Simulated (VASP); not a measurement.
Method: r2SCAN meta-GGA, VASP's PBE PAW potentials (set 64) (plane waves; VASP).

VASP ran on this input.

**INCAR**
```
NSW = 60   ! most ionic steps
ALGO = Normal   ! blocked Davidson
LCHARG = .FALSE.
SYSTEM = SrTe
LASPH = .TRUE.   ! aspherical one-centre terms
EDIFFG = -0.01   ! ionic stop
NELM = 100   ! most electronic steps
PREC = Accurate
ISMEAR = 0   ! Gaussian
METAGGA = R2SCAN
SIGMA = 0.05   ! width (eV)
EDIFF = 1E-6
IBRION = 2
ENCUT = 520   ! plane-wave cut-off (eV)
LWAVE = .FALSE.
ISIF = 3
LMAXMIX = 4
LMIXTAU = .TRUE.
LREAL = .FALSE.   ! projection in real space or not
```

**KPOINTS**
```
Automatic mesh
0
Gamma
6 6 6
0 0 0
```

**POSCAR**
```
SrTe
1
    0.0000000000     3.3558587580     3.3558587580
    3.3558587580     0.0000000000     3.3558587580
    3.3558587580     3.3558587580     0.0000000000
Sr Te
1 1
Direct
  0.0000000000   0.0000000000   0.0000000000
  0.5000000000   0.5000000000   0.5000000000
```

POTCAR, in this order: Sr_sv Te (PBE.64 set). Program: vasp_std.

Output

**OSZICAR**
```
       N       E                     dE             d eps       ncg     rms          rms(c)
DAV:   1     0.334929406932E+02    0.33493E+02   -0.72284E+03   384   0.120E+03
DAV:   2    -0.436555368828E+02   -0.77148E+02   -0.72480E+02   448   0.212E+02
DAV:   3    -0.484823086927E+02   -0.48268E+01   -0.47853E+01   592   0.477E+01
DAV:   4    -0.486894050375E+02   -0.20710E+00   -0.20684E+00   576   0.912E+00
DAV:   5    -0.486943841507E+02   -0.49791E-02   -0.49785E-02   532   0.127E+00    0.128E+01
DAV:   6    -0.444866523287E+02    0.42077E+01   -0.19089E+00   560   0.890E+00    0.881E+00
DAV:   7    -0.453378489159E+02   -0.85120E+00   -0.88430E-01   556   0.936E+00    0.146E+00
DAV:   8    -0.452665523385E+02    0.71297E-01   -0.64804E-01   492   0.658E+00    0.239E+00
DAV:   9    -0.444062566920E+02    0.86030E+00   -0.19699E-01   388   0.475E+00    0.122E+00
DAV:  10    -0.445585176516E+02   -0.15226E+00   -0.41417E-02   476   0.209E+00    0.406E-01
DAV:  11    -0.445222516378E+02    0.36266E-01   -0.91543E-02   392   0.341E+00    0.931E-01
DAV:  12    -0.445589972266E+02   -0.36746E-01   -0.28773E-02   392   0.187E+00    0.390E-01
DAV:  13    -0.445903303048E+02   -0.31333E-01   -0.76762E-03   408   0.848E-01    0.278E-01
DAV:  14    -0.445966587758E+02   -0.63285E-02   -0.35150E-03   404   0.732E-01    0.140E-01
DAV:  15    -0.445965412107E+02    0.11757E-03   -0.74893E-04   488   0.297E-01    0.830E-02
DAV:  16    -0.445966898552E+02   -0.14864E-03   -0.16032E-04   468   0.135E-01    0.109E-01
DAV:  17    -0.445967410870E+02   -0.51232E-04   -0.22103E-05   460   0.602E-02    0.844E-02
DAV:  18    -0.445967380307E+02    0.30563E-05   -0.53150E-05   428   0.862E-02    0.481E-02
DAV:  19    -0.445967868678E+02   -0.48837E-04   -0.48646E-05   464   0.803E-02    0.471E-03
DAV:  20    -0.445967992524E+02   -0.12385E-04   -0.10426E-05   536   0.329E-02    0.621E-03
DAV:  21    -0.445967992414E+02    0.10975E-07   -0.10983E-06   328   0.126E-02
   1 F= -.44596799E+02 E0= -.44596799E+02  d E =-.445968E+02
```

OUTCAR:
```
------------------------ aborting loop because EDIFF is reached ----------------------------------------
  FORCE on cell =-STRESS in cart. coord.  units (eV):
  Direction    XX          YY          ZZ          XY          YZ          ZX
  --------------------------------------------------------------------------------------
  Total        0.0058884      0.0058884      0.0058884     -0.0000000      0.0000000      0.0000000
  in kB        0.1248157      0.1248157      0.1248157     -0.0000000      0.0000000      0.0000000
  external PRESSURE =       0.1248157 kB  Pullay stress =       0.0000000 kB
  volume of cell :       75.59
      direct lattice vectors                 reciprocal lattice vectors
     0.000000000  3.355858758  3.355858758    -0.148993160  0.148993160  0.148993160
     3.355858758  0.000000000  3.355858758     0.148993160 -0.148993160  0.148993160
     3.355858758  3.355858758  0.000000000     0.148993160  0.148993160 -0.148993160
 POSITION                                       TOTAL-FORCE (eV/Angst)
 -----------------------------------------------------------------------------------
      0.00000      0.00000      0.00000         0.000000     -0.000000      0.000000
      3.35586      3.35586      3.35586        -0.000000      0.000000     -0.000000
 -----------------------------------------------------------------------------------
    total drift:                                0.000000      0.000000      0.000000
  FREE ENERGIE OF THE ION-ELECTRON SYSTEM (eV)
  ---------------------------------------------------
  free  energy   TOTEN  =       -44.5967992414 eV

  energy  without entropy=      -44.5967992414  energy(sigma->0) =      -44.59679924

 reached required accuracy - stopping structural energy minimisation
```
(Selected blocks of OUTCAR.)

### OUTCAR
```
 val. band max:        2.4693138711   @ k =   0.0000   0.0000   0.0000

 cond. band min:       4.6190095802   @ k =   0.5000   0.5000   0.0000


 Fermi energy:         2.6875830663

 k-point     1 :       0.0000    0.0000    0.0000
  band No.  band energies     occupation
      1     -33.4859      2.00000
      2     -14.8480      2.00000
      3     -14.8480      2.00000
      4     -14.8480      2.00000
      5      -7.7291      2.00000
      6       2.4693      2.00000
      7       2.4693      2.00000
      8       2.4693      2.00000
      9       5.9744      0.00000
     10       6.2113      0.00000
     11       6.2113      0.00000
     12       6.2113      0.00000

 k-point     2 :       0.1667    0.0000    0.0000
  band No.  band energies     occupation
      1     -33.4850      2.00000
      2     -14.8774      2.00000
      3     -14.8492      2.00000
      4     -14.8491      2.00000
      5      -7.5852      2.00000
      6       1.5065      2.00000
      7       2.1301      2.00000
      8       2.1301      2.00000
      9       6.1356      0.00000
     10       6.5713      0.00000
     11       6.5713      0.00000
     12       7.2506      0.00000

 k-point     3 :       0.3333    0.0000    0.0000
  band No.  band energies     occupation
      1     -33.4830      2.00000
      2     -14.9345      2.00000
      3     -14.8515      2.00000
      4     -14.8515      2.00000
      5      -7.2749      2.00000
      6       0.2340      2.00000
      7       1.6177      2.00000
      8       1.6178      2.00000
      9       6.3846      0.00000
     10       7.4652      0.00000
     11       7.4652      0.00000
     12       8.6673      0.00000

 k-point     4 :       0.5000    0.0000    0.0000
  band No.  band energies     occupation
      1     -33.4821      2.00000
      2     -14.9624      2.00000
      3     -14.8526      2.00000
      4     -14.8526      2.00000
      5      -7.1053      2.00000
      6      -0.2829      2.00000
...
```

Unless said otherwise, spin-orbit coupling is left out, though it shifts the bands of the heavy elements here.

The compound is SrTe in the rock salt structure. It was relaxed first. The start is the result of an earlier pass.
